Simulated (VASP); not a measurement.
Crystal: HfGe.

```
Hf Ge
1.0
     3.23479    0.00000    0.00000
     0.00000    3.23479    0.00000
     0.00000    0.00000    3.23479
Hf Ge
1 1
Direct
  0.00000 0.00000 0.00000
  0.50000 0.50000 0.50000
```

The cell was built by a generator and needn't be a form met in nature.

* Program: VASP 6.6.1
* Task: relaxation of cell and atoms
* Functional: PBE
* Potentials or basis: VASP PAW PBE potentials, release 64 (Hf_pv, Ge_d)
* Cutoff: 520 eV
* k mesh: 6 × 6 × 6
* Occupations: gaussian, width 0.15 eV
* Spin: no spin polarisation

At the start: pressure 14.5 GPa; volume 16.92 Å³/atom.

Q: Where does the relaxation end?

A: Over 10 steps the energy falls by 74.4 meV/atom and the volume is 18.64 Å³/atom (+10.1 %); space group Pm-3m (No. 221, to 0.05 Å).

The path:
| step | energy change (eV) | largest force (eV/Å) | pressure (GPa) | volume (Å³) |
| --- | --- | --- | --- | --- |
| 1 | 0.0000 | 0.0000 | 14.46 | 33.85 |
| 2 | 0.0176 | 0.0000 | -10.28 | 41.89 |
| 3 | -0.1490 | 0.0000 | -1.46 | 37.44 |
| 4 | -0.1479 | 0.0000 | 1.67 | 37.07 |
| 5 | -0.1488 | 0.0000 | -1.46 | 37.26 |
| 6 | -0.1485 | 0.0000 | 1.72 | 37.16 |
| 7 | -0.1489 | 0.0000 | -0.73 | 37.29 |
| 8 | -0.1488 | 0.0000 | 0.95 | 37.25 |
| 9 | -0.1489 | 0.0000 | 0.91 | 37.27 |
| 10 | -0.1489 | 0.0000 | 0.35 | 37.28 |

Final structure:
```
Hf Ge
1.0
     3.34067    0.00000    0.00000
     0.00000    3.34067    0.00000
     0.00000    0.00000    3.34067
Hf Ge
1 1
Direct
  0.00000 0.00000 0.00000
  0.50000 0.50000 0.50000
```

Cost: the PBE cell relaxation behind this (2 atoms in its input) took 30 s on one MPI rank of Intel Xeon Platinum 8259CL (Skylake/Cascade Lake). The command was `mpirun -np 1 vasp_std > vasp.out`. The host was shared with other jobs.
